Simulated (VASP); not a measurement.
# LuBRh3 (Pm-3m) in VASP: notebook

Runs on LuBRh3. Level: PBEsol. Tasks: single point.

All numbers are computed with VASP 6.6.1; they aren't measurements. Logs are shortened: lines on timing, memory, paths and dates and some standing lists are left out, and cuts for length are marked.

### Step 1. The cell of the first run

It takes space group Pm-3m (No. 221, cubic). Conventional cell: a = 4.093 Å, b = 4.093 Å, c = 4.093 Å, α = 90.00°, β = 90.00°, γ = 90.00°. Lu (site symmetry m-3m) has 12 Rh at 2.89 Å and 8 B at 3.54 Å within 3.8 Å. Within 2.7 Å of B (site symmetry m-3m) lie 6 Rh at 2.05 Å. Within 2.7 Å of Rh (site symmetry 4/mmm) lie 2 B at 2.05 Å.

### Step 2. Single point, PBEsol

Contents of INCAR:

```
SYSTEM = LuBRh3
  PREC = Accurate
  ENCUT = 520
  EDIFF = 1E-6
  ISMEAR = -1
  SIGMA = 0.1
  LREAL = .False.
  LASPH = .True.
  NELM = 80
  ALGO = Normal
  ISIF = 2
  LWAVE = .False.
  LCHARG = .False.
  GGA = PS
  NBANDS = 44
```

Contents of KPOINTS:

```
regular mesh
0
Gamma
  4 4 4
  0 0 0
```

Contents of POSCAR:

```
LuBRh3
1.0
    4.0933136251      0.0000000000      0.0000000000
    0.0000000000      4.0933136251      0.0000000000
    0.0000000000      0.0000000000      4.0933136251
Lu B Rh
1 1 3
Direct
    0.0000000000      0.0000000000      0.0000000000
    0.5000000000      0.5000000000      0.5000000000
    0.5000000000      0.5000000000      0.0000000000
    0.0000000000      0.5000000000      0.5000000000
    0.5000000000      0.0000000000      0.5000000000
```

Potentials or basis: VASP PAW PBE potentials, release 64 (Lu, B, Rh_pv).

Started as:

```
$ cat potpaw_PBE.64/Lu/POTCAR potpaw_PBE.64/B/POTCAR potpaw_PBE.64/Rh_pv/POTCAR > POTCAR
$ mpirun -np 1 vasp_std > vasp.out
```

OUTCAR:

```text
SYSTEM = LuBRh3
   PREC = Accurate
   ENCUT = 520
   EDIFF = 1E-6
   ISMEAR = -1
   LREAL = .False.
   LASPH = .True.
   NELM = 80
   ISIF = 2
   GGA = PS

 ion  position               nearest neighbor table
   1  0.000  0.000  0.000-   3 2.89   4 2.89   5 2.89   4 2.89   5 2.89   3 2.89   4 2.89   4 2.89
                             3 2.89   5 2.89   5 2.89   3 2.89
   2  0.500  0.500  0.500-   3 2.05   4 2.05   5 2.05   3 2.05   5 2.05   4 2.05
   3  0.500  0.500  0.000-   2 2.05   2 2.05   4 2.89   5 2.89   1 2.89   4 2.89   5 2.89   1 2.89
                             5 2.89   5 2.89   1 2.89   4 2.89   4 2.89   1 2.89
   4  0.000  0.500  0.500-   2 2.05   2 2.05   3 2.89   5 2.89   1 2.89   3 2.89   1 2.89   5 2.89
                             1 2.89   1 2.89   3 2.89   5 2.89   3 2.89   5 2.89
   5  0.500  0.000  0.500-   2 2.05   2 2.05   3 2.89   4 2.89   1 2.89   3 2.89   1 2.89   3 2.89
                             4 2.89   3 2.89   1 2.89   4 2.89   1 2.89   4 2.89

  LATTYP: Found a simple cubic cell.
 ALAT       =     4.0933136251

  Lattice vectors:

 A1 = (   4.0933136251,   0.0000000000,   0.0000000000)
 A2 = (   0.0000000000,   4.0933136251,   0.0000000000)
 A3 = (   0.0000000000,   0.0000000000,   4.0933136251)

Analysis of symmetry for initial positions (statically):
=====================================================================
 Subroutine PRICEL returns:
 Original cell was already a primitive cell.

 Routine SETGRP: Setting up the symmetry group for a
 simple cubic supercell.

 Subroutine GETGRP returns: Found 48 space group operations
 (whereof 48 operations were pure point group operations)
 out of a pool of 48 trial point group operations.

The static configuration has the point symmetry O_h .

Analysis of symmetry for dynamics (positions and initial velocities):
=====================================================================
 Subroutine PRICEL returns:
 Original cell was already a primitive cell.

 Routine SETGRP: Setting up the symmetry group for a
 simple cubic supercell.

 Subroutine GETGRP returns: Found 48 space group operations
 (whereof 48 operations were pure point group operations)
 out of a pool of 48 trial point group operations.

The dynamic configuration has the point symmetry O_h .

 Subroutine INISYM returns: Found 48 space group operations
 (whereof 48 operations are pure point group operations),
 and found     1 'primitive' translations

----------------------------------------------------------------------------------------

                                     Primitive cell

  volume of cell :      68.5844

  direct lattice vectors                    reciprocal lattice vectors
     4.093313625  0.000000000  0.000000000     0.244300851  0.000000000  0.000000000
     0.000000000  4.093313625  0.000000000     0.000000000  0.244300851  0.000000000
     0.000000000  0.000000000  4.093313625     0.000000000  0.000000000  0.244300851

  length of vectors
     4.093313625  4.093313625  4.093313625     0.244300851  0.244300851  0.244300851

  position of ions in fractional coordinates (direct lattice)
     0.000000000  0.000000000  0.000000000
     0.500000000  0.500000000  0.500000000
     0.500000000  0.500000000  0.000000000
     0.000000000  0.500000000  0.500000000
     0.500000000  0.000000000  0.500000000

  ion indices of the primitive-cell ions
   primitive index   ion index
                 1           1
                 2           2
                 3           3
                 4           4
                 5           5

----------------------------------------------------------------------------------------

 KPOINTS: regular mesh

Automatic generation of k-mesh.
 Grid dimensions read from file:
 generate k-points for:    4    4    4

 Generating k-lattice:

  Cartesian coordinates                     Fractional coordinates (reciprocal lattice)
     0.061075213  0.000000000  0.000000000     0.250000000  0.000000000  0.000000000
     0.000000000  0.061075213  0.000000000     0.000000000  0.250000000  0.000000000
     0.000000000  0.000000000  0.061075213     0.000000000  0.000000000  0.250000000

  Length of vectors
     0.061075213  0.061075213  0.061075213

  Shift w.r.t. Gamma in fractional coordinates (k-lattice)
     0.000000000  0.000000000  0.000000000

 Subroutine IBZKPT returns following result:
 ===========================================

 Found     10 irreducible k-points:

 Following reciprocal coordinates:
            Coordinates               Weight
  0.000000  0.000000  0.000000      1.000000
  0.250000  0.000000  0.000000      6.000000
  0.500000  0.000000  0.000000      3.000000
  0.250000  0.250000  0.000000     12.000000
  0.500000  0.250000  0.000000     12.000000
  0.500000  0.500000  0.000000      3.000000
  0.250000  0.250000  0.250000      8.000000
  0.500000  0.250000  0.250000     12.000000
  0.500000  0.500000  0.250000      6.000000
  0.500000  0.500000  0.500000      1.000000
   k-points           NKPTS =     10   k-points in BZ     NKDIM =     10   number of bands    NBANDS=     44
   number of dos      NEDOS =    301   number of ions     NIONS =      5
   total plane-waves  NPLWV =  27000
   dimension x,y,z NGX =    30 NGY =   30 NGZ =   30
   dimension x,y,z NGXF=    60 NGYF=   60 NGZF=   60
   ions per type =               1   1   3
   NGX,Y,Z   is equivalent  to a cutoff of  12.18, 12.18, 12.18 a.u.
   NGXF,Y,Z  is equivalent  to a cutoff of  24.37, 24.37, 24.37 a.u.
 SYSTEM =  LuBRh3
   PREC   = accura    normal or accurate (medium, high low for compatibility)
   ISTART =      0    job   : 0-new  1-cont  2-samecut
   ICHARG =      2    charge: 1-file 2-atom 10-const
   ISPIN  =      1    spin polarized calculation?
   LNONCOLLINEAR =      F non collinear calculations
   LSORBIT =      F    spin-orbit coupling
   LASPH  =      T    aspherical Exc in radial PAW
   ENCUT  =  520.0 eV  38.22 Ry    6.18 a.u.   7.61  7.61  7.61*2*pi/ulx,y,z
   NELM   =     80;   NELMIN=  2; NELMDL= -5     # of ELM steps
   EDIFF  = 0.1E-05   stopping-criterion for ELM
   LREAL  =      F    real-space projection
   EDIFFG = 0.1E-04   stopping-criterion for IOM
   NSW    =      0    number of steps for IOM
   IBRION =     -1    ionic relax: 0-MD 1-quasi-New 2-CG
   NFREE  =      0    steps in history (QN), initial steepest desc. (CG)
   ISIF   =      2    stress and relaxation
   ISYM   =      2    0-nonsym 1-usesym 2-fastsym
   POTIM  = 0.5000    time-step for ionic-motion
   TEBEG  =    0.0;   TEEND  =   0.0 temperature during run
   PSTRESS=    0.0 pullay stress
   NELECT =      73.0000    total number of electrons
   NUPDOWN=      -1.0000    fix difference up-down
   EMIN   =  10.00;   EMAX   =-10.00  energy-range for DOS
   EFERMI =   0.00;   METHOD = LEGACY
   ISMEAR =    -1;   SIGMA  =   0.10  broadening in eV -4-tet -1-fermi 0-gaus
   EFERMI_NEDOS =   21; number of points for ismear=-14 and -15
   IALGO  =     38    algorithm
   IMIX   =      4    mixing-type and parameters
     AMIX     =   0.40;   BMIX     =  1.00
     AMIX_MAG =   1.60;   BMIX_MAG =  1.00
  volume/ion in A,a.u.               =      13.72        92.57
  Fermi-wavevector in a.u.,A,eV,Ry     =   1.671504  3.158685 38.013668  2.793926
  Thomas-Fermi vector in A             =   2.756815
   LORBIT       =      0    0 simple, 1 ext, 2 COOP (PROOUT), +10 PAW based schemes
   GGA     = PS    functional components
   LHFCALC =     F    Hartree Fock is set to
   AEXX    =    0.0000 exact exchange contribution
   IVDW    =     0    specifies the selected vdW correction
   LEPSILON=     F    determine dielectric tensor
   LRPA    =     F    only Hartree local field effects (RPA)
 non-spin polarized calculation
  energy-cutoff  :      520.00
  volume of cell :       68.58
 maximum number of plane-waves:      1856
   NGX = 15   NGY = 15   NGZ = 15

 number of electron      73.0000054 magnetization

 Free energy of the ion-electron system (eV)
  ---------------------------------------------------
  ext. energy  EPLUGINS =         0.00000000
  ---------------------------------------------------
  free energy    TOTEN  =       -40.40811028 eV

  energy without entropy =      -40.32639394  energy(sigma->0) =      -40.36725211

 E-fermi :   8.4389     XC(G=0): -13.4872

 val. band max:        8.3892071645   @ k =   0.5000   0.2500   0.2500
 cond. band min:       8.4726410869   @ k =   0.5000   0.5000   0.2500
 fundamental gap:      0.0834339224
 Fermi energy:         8.4388786553

 k-point     1 :       0.0000    0.0000    0.0000
  band No.  band energies     occupation
      1     -46.6486      2.00000
      2     -38.0926      2.00000
      3     -38.0926      2.00000
      4     -38.0926      2.00000
      5     -37.5412      2.00000
      6     -37.5412      2.00000
[... 36 lines left out ...]
     43      15.2171      0.00000
     44      15.2171      0.00000

 k-point     2 :       0.2500    0.0000    0.0000
  band No.  band energies     occupation
      1     -46.6488      2.00000
      2     -38.0851      2.00000
      3     -38.0851      2.00000
      4     -38.0774      2.00000
      5     -37.5559      2.00000
      6     -37.5457      2.00000
[... 36 lines left out ...]
     43      13.2795      0.00000
     44      15.1796      0.00000

 k-point     3 :       0.5000    0.0000    0.0000
  band No.  band energies     occupation
      1     -46.6490      2.00000
      2     -38.0775      2.00000
      3     -38.0775      2.00000
      4     -38.0613      2.00000
      5     -37.5716      2.00000
      6     -37.5526      2.00000
[... 36 lines left out ...]
     43      12.8342      0.00000
     44      14.9139      0.00000

 k-point     4 :       0.2500    0.2500    0.0000
  band No.  band energies     occupation
      1     -46.6487      2.00000
      2     -38.1308      2.00000
      3     -38.0778      2.00000
      4     -38.0160      2.00000
      5     -37.6012      2.00000
      6     -37.5465      2.00000
[... 224 lines left out ...]
     43      13.9153      0.00000
     44      14.8577      0.00000

 k-point     9 :       0.5000    0.5000    0.2500
  band No.  band energies     occupation
      1     -46.6472      2.00000
      2     -38.2484      2.00000
      3     -37.9890      2.00000
      4     -37.9433      2.00000
      5     -37.6575      2.00000
      6     -37.6285      2.00000
[... 36 lines left out ...]
     43      14.1002      0.00000
     44      15.0936      0.00000

 k-point    10 :       0.5000    0.5000    0.5000
  band No.  band energies     occupation
      1     -46.6462      2.00000
      2     -38.2917      2.00000
      3     -37.9432      2.00000
      4     -37.9432      2.00000
      5     -37.6596      2.00000
      6     -37.6596      2.00000
[... 36 lines left out ...]
     43      14.7880      0.00000
     44      14.7880      0.00000

------------------------ aborting loop because EDIFF is reached ----------------------------------------

  FORCE on cell =-STRESS in cart. coord.  units (eV):
  Direction    XX          YY          ZZ          XY          YZ          ZX
  --------------------------------------------------------------------------------------
  -------------------------------------------------------------------------------------
  Total        2.0785489      2.0785489      2.0785489     -0.0000000      0.0000000     -0.0000000
  in kB       48.5563203     48.5563203     48.5563203     -0.0000000      0.0000000     -0.0000000
  external PRESSURE =      48.5563203 kB  Pullay stress =       0.0000000 kB

 VOLUME and BASIS-vectors are now :
 -----------------------------------------------------------------------------
  energy-cutoff  :      520.00
  volume of cell :       68.58
      direct lattice vectors                 reciprocal lattice vectors
     4.093313625  0.000000000  0.000000000     0.244300851  0.000000000  0.000000000
     0.000000000  4.093313625  0.000000000     0.000000000  0.244300851  0.000000000
     0.000000000  0.000000000  4.093313625     0.000000000  0.000000000  0.244300851

 POSITION                                       TOTAL-FORCE (eV/Angst)
 -----------------------------------------------------------------------------------
      0.00000      0.00000      0.00000         0.000000      0.000000      0.000000
      2.04666      2.04666      2.04666         0.000000      0.000000      0.000000
      2.04666      2.04666      0.00000         0.000000      0.000000      0.000000
      0.00000      2.04666      2.04666         0.000000      0.000000      0.000000
      2.04666      0.00000      2.04666         0.000000      0.000000      0.000000
 -----------------------------------------------------------------------------------
    total drift:                                0.000000      0.000000     -0.000000

  FREE ENERGIE OF THE ION-ELECTRON SYSTEM (eV)
  ---------------------------------------------------
  free  energy   TOTEN  =       -40.4081102782 eV

  energy  without entropy=      -40.3263939441  energy(sigma->0) =      -40.36725211
```

Run time: 34 s. Hardware: 1 thread of Intel Xeon Platinum 8259CL at 2.50GHz (Skylake/Cascade Lake), shared host; peak memory 0.19 GiB.

What came out:

- Free energy: -40.4081 eV
- Pressure: 4.9 GPa
- Band gap on the k mesh: zero (an odd number of electrons rules out a gap without spin polarisation)

Caveat: the k points lie up to 0.38 Å⁻¹ apart, too coarse for converged energies and pressures of a metal; the PAW data sets were made with another functional, which shifts forces and pressure a little; spin-orbit coupling is left out, which moves the levels of the heavy elements.

### Step 3. Single point, PBEsol

This run uses another cell than the first one, of 14.00 Å³/atom.

Edit INCAR of step 2 so:

```diff
@@ -12,4 +12,6 @@
   LWAVE = .False.
-  LCHARG = .False.
+  LCHARG = .True.
   GGA = PS
+  LELF = .True.
+  LVHAR = .True.
   NBANDS = 44
```

Contents of KPOINTS:

```
Automatic mesh
0
Gamma
  4 4 4
  0 0 0
```

Edit POSCAR of step 2 so:

```diff
@@ -2,5 +2,5 @@
 1.0
-    4.0933136251      0.0000000000      0.0000000000
-    0.0000000000      4.0933136251      0.0000000000
-    0.0000000000      0.0000000000      4.0933136251
+    4.1209719886      0.0000000000      0.0000000000
+    0.0000000000      4.1209719886      0.0000000000
+    0.0000000000      0.0000000000      4.1209719886
 Lu B Rh
```

Potentials or basis: VASP PAW PBE potentials, release 64 (Lu, B, Rh_pv).

Started as:

```
$ cat potpaw_PBE.64/Lu/POTCAR potpaw_PBE.64/B/POTCAR potpaw_PBE.64/Rh_pv/POTCAR > POTCAR
$ mpirun -np 1 vasp_std > vasp.out
```

Wall time 32 s (1 thread of Intel Xeon Platinum 8259CL at 2.50GHz (Skylake/Cascade Lake), shared host); peak memory 0.19 GiB.

Results (log left out):

```yaml
Free_energy: -40.4312 eV
Pressure: 0.4 GPa
Band_gap_on_the_k_mesh: zero (an odd number of electrons rules out a gap without spin polarisation)
```

Levels at points of the mesh, in eV from the Fermi level:
| k point | band 34 | band 35 | band 36 | band 37 | band 38 | band 39 |
| --- | --- | --- | --- | --- | --- | --- |
| (0.00, 0.00, 0.00) | -0.74 | -0.74 | 0.32 | 0.32 | 0.32 | 0.32 |
| (0.50, 0.00, 0.00) | -1.18 | -1.18 | -0.75 | 0.32 | 2.01 | 2.01 |
| (0.50, 0.50, 0.00) | -1.46 | -1.21 | -0.78 | -0.68 | 1.61 | 1.61 |
| (0.50, 0.50, 0.50) | 0.14 | 0.14 | 0.14 | 1.22 | 1.22 | 1.22 |

Caveat: the k points lie up to 0.38 Å⁻¹ apart, too coarse for converged energies and pressures of a metal; the PAW data sets were made with another functional, which shifts forces and pressure a little; spin-orbit coupling is left out, which moves the levels of the heavy elements.

(Continued in part 2 of 2.)

The gap in the log of VASP goes by the Fermi energy; the results here count the filled bands.